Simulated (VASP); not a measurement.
Here is the system:

```
CELL_PARAMETERS angstrom
     11.56740     0.00000     0.00000
      0.00000    11.56740     0.00000
      0.00000     0.00000    11.56740
ATOMIC_POSITIONS crystal
  Ge 0.50000 0.00000 0.00000
  Ge 0.62500 0.12500 0.12500
  Ge 0.75000 0.25000 0.00000
  Ge 0.87500 0.37500 0.12500
  Ge 0.75000 0.00000 0.25000
  Ge 0.87500 0.12500 0.37500
  Ge 0.00000 0.00000 0.00000
  Ge 0.12500 0.12500 0.12500
  Ge 0.25000 0.25000 0.00000
  Ge 0.37401 0.37355 0.12512
  Ge 0.50000 0.50000 0.00000
  Ge 0.62500 0.62500 0.12500
  Ge 0.75000 0.75000 0.00000
  Ge 0.87500 0.87500 0.12500
  Ge 0.25000 0.00000 0.25000
  Ge 0.37125 0.12086 0.37193
  Ge 0.49785 0.24619 0.25377
  Ge 0.62541 0.37913 0.37851
  Ge 0.75000 0.50000 0.25000
  Ge 0.87500 0.62500 0.37500
  Ge 0.50000 0.00000 0.50000
  Ge 0.62500 0.12500 0.62500
  Ge 0.75000 0.25000 0.50000
  Ge 0.87500 0.37500 0.62500
  Ge 0.75000 0.00000 0.75000
  Ge 0.87500 0.12500 0.87500
  Ge 0.00000 0.50000 0.00000
  Ge 0.12500 0.62500 0.12500
  Ge 0.25000 0.75000 0.00000
  Ge 0.37500 0.87500 0.12500
  Ge 0.00000 0.25000 0.25000
  Ge 0.12604 0.37293 0.37655
  Ge 0.24725 0.50198 0.25104
  Ge 0.37594 0.62669 0.37536
  Ge 0.50000 0.75000 0.25000
  Ge 0.62500 0.87500 0.37500
  Ge 0.00000 0.00000 0.50000
  Ge 0.12500 0.12500 0.62500
  Ge 0.25351 0.24929 0.50046
  Ge 0.37607 0.37914 0.62646
  Ge 0.49953 0.49756 0.50341
  Ge 0.62500 0.62500 0.62500
  Ge 0.75000 0.75000 0.50000
  Ge 0.87500 0.87500 0.62500
  Ge 0.25000 0.00000 0.75000
  Ge 0.37500 0.12500 0.87500
  Ge 0.50000 0.25000 0.75000
  Ge 0.62500 0.37500 0.87500
  Ge 0.75000 0.50000 0.75000
  Ge 0.87500 0.62500 0.87500
  Ge 0.00000 0.75000 0.25000
  Ge 0.12500 0.87500 0.37500
  Ge 0.00000 0.50000 0.50000
  Ge 0.12500 0.62500 0.62500
  Ge 0.25000 0.75000 0.50000
  Ge 0.37500 0.87500 0.62500
  Ge 0.00000 0.25000 0.75000
  Ge 0.12500 0.37500 0.87500
  Ge 0.25000 0.50000 0.75000
  Ge 0.37500 0.62500 0.87500
  Ge 0.50000 0.75000 0.75000
  Ge 0.62500 0.87500 0.87500
  Ge 0.00000 0.75000 0.75000
  Ge 0.12500 0.87500 0.87500
  Li 0.37608 0.37745 0.37539
```
Cell charge -1.

Computed with PBE GGA, VASP's PBE PAW potentials (set 64) (plane waves; VASP). Settings: PREC = Normal, LREAL = Auto, ISYM = 0, NELECT = 258.0, EDIFF = 1E-5, 400 eV cut-off, 1×1×1 Γ-centred mesh, Gaussian smearing of 0.050 eV, potentials Ge Li.

The cell is charged, with a uniform compensating background. The supercell is sampled at Γ alone, which is coarse: total energies, pressure and levels can be off, energies of defects by several tenths of an eV. Interstitial Li is a shallow donor in germanium, so at charge -1 the extra electrons fill the host's conduction band and not a level of the defect, and the relaxation depends on the size of the cell. The atoms near Li start slightly displaced from their ideal sites.

**Question.** The ions are relaxed. Predict the relaxed structure.

**Answer.** 
```
CELL_PARAMETERS angstrom
     11.56740     0.00000     0.00000
      0.00000    11.56740     0.00000
      0.00000     0.00000    11.56740
ATOMIC_POSITIONS crystal
  Ge 0.49839 0.99832 0.00023
  Ge 0.62909 0.12299 0.12124
  Ge 0.75011 0.24965 0.00041
  Ge 0.87599 0.37606 0.12469
  Ge 0.75011 0.99826 0.25175
  Ge 0.87591 0.12644 0.37428
  Ge 0.99864 0.99857 0.00047
  Ge 0.12528 0.12556 0.12352
  Ge 0.24838 0.24826 0.00081
  Ge 0.37545 0.37588 0.12314
  Ge 0.49945 0.49899 0.00118
  Ge 0.62622 0.62617 0.12376
  Ge 0.74906 0.74887 0.00075
  Ge 0.87563 0.87596 0.12394
  Ge 0.24806 0.99825 0.24989
  Ge 0.37573 0.12356 0.37390
  Ge 0.50249 0.24436 0.24780
  Ge 0.62721 0.37628 0.37490
  Ge 0.74895 0.49919 0.25042
  Ge 0.87591 0.62546 0.37415
  Ge 0.49970 0.99822 0.50150
  Ge 0.62613 0.12575 0.62434
  Ge 0.74933 0.24834 0.50163
  Ge 0.87586 0.37598 0.62419
  Ge 0.74901 0.99877 0.75089
  Ge 0.87563 0.12580 0.87403
  Ge 0.99814 0.49817 0.00037
  Ge 0.12244 0.62937 0.12102
  Ge 0.24987 0.74952 0.00009
  Ge 0.37598 0.87603 0.12422
  Ge 0.99904 0.24824 0.25045
  Ge 0.12451 0.37615 0.37420
  Ge 0.24460 0.50303 0.24730
  Ge 0.37584 0.62809 0.37432
  Ge 0.49987 0.74910 0.25018
  Ge 0.62603 0.87603 0.37406
  Ge 0.99827 0.99837 0.50018
  Ge 0.12279 0.12296 0.62763
  Ge 0.24625 0.24520 0.50470
  Ge 0.37642 0.37688 0.62641
  Ge 0.50313 0.50341 0.50579
  Ge 0.62956 0.62987 0.62795
  Ge 0.75042 0.74982 0.50023
  Ge 0.87605 0.87641 0.62445
  Ge 0.24999 0.99812 0.75207
  Ge 0.37592 0.12640 0.87433
  Ge 0.49985 0.24835 0.75142
  Ge 0.62585 0.37608 0.87448
  Ge 0.75010 0.49820 0.75210
  Ge 0.87599 0.62629 0.87438
  Ge 0.99790 0.74957 0.25169
  Ge 0.12570 0.87597 0.37417
  Ge 0.99886 0.49921 0.50167
  Ge 0.12534 0.62651 0.62456
  Ge 0.24825 0.74934 0.50169
  Ge 0.37587 0.87600 0.62428
  Ge 0.99817 0.24969 0.75197
  Ge 0.12592 0.37607 0.87448
  Ge 0.24811 0.49968 0.75146
  Ge 0.37599 0.62558 0.87443
  Ge 0.49836 0.74981 0.75228
  Ge 0.62606 0.87625 0.87447
  Ge 0.99878 0.74913 0.75102
  Ge 0.12570 0.87595 0.87408
  Li 0.37531 0.37597 0.37561
```
Cell charge -1.

**Question.** How much energy does the relaxation gain?

**Answer.** The energy (σ→0) changes by -5.5 meV/atom, in 13 ionic steps. This includes the energy of the displacements set in the starting structure, so it isn't the relaxation energy from ideal sites.

The cell is a supercell with a defect, built from Ge (diamond): Li_i, charge -1. The run is not spin-polarised, so no state with unpaired spins was tried.
